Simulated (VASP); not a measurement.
Consider the following.

```
MnSb
1.0
    2.10630    -3.64822     0.00000
    2.10630     3.64822     0.00000
    0.00000     0.00000     5.90580
Mn Sb
2 2
Cartesian
  0.00000   0.00000   2.95290
  0.00000   0.00000   0.00000
  2.10630   1.21608   1.47645
  2.10630  -1.21608   4.42935
```
Starting moments (μB, in the order of the record's atoms Mn Mn Sb Sb): 3.6 3.6 0.0 0.0.

Level of theory: PBE GGA, VASP's PBE PAW potentials (set 64) (plane waves; VASP). Settings: 400 eV cut-off, 14×14×9 Γ-centred mesh, first-order Methfessel-Paxton smearing of 0.10 eV, potentials Mn_pv Sb.

Gaps are read on the run's mesh, which can miss a band edge. The moments were started parallel, and other spin orders were not tried in this run. Unless said otherwise, spin-orbit coupling is left out, though it shifts the bands of the heavy elements here.

Problem. Predict the cell moment, energy per atom (σ→0), pressure, band gap (on the k-mesh) with the smallest direct gap where there is one.

Solution. 
```yaml
band gap (on the k-mesh): none (metal, semimetal or under 0.01 eV)
cell_moment: 6.95 μB
energy per atom (σ→0): -6.547 eV/atom
pressure: -5.85 GPa
```

Problem. Give the moment on each site (PAW-sphere projection).

Solution. 
```json
[
 {"site": "Mn1", "moment (μB)": "3.54"},
 {"site": "Mn2", "moment (μB)": "3.54"},
 {"site": "Sb3", "moment (μB)": "-0.14"},
 {"site": "Sb4", "moment (μB)": "-0.14"}
]
```

The compound is MnSb in the NiAs type structure. The cell was not relaxed at this level. The run is one of a series of settings (KPOINTS 14×14×9 Γ-centred mesh against the base run), some of them coarse on purpose.
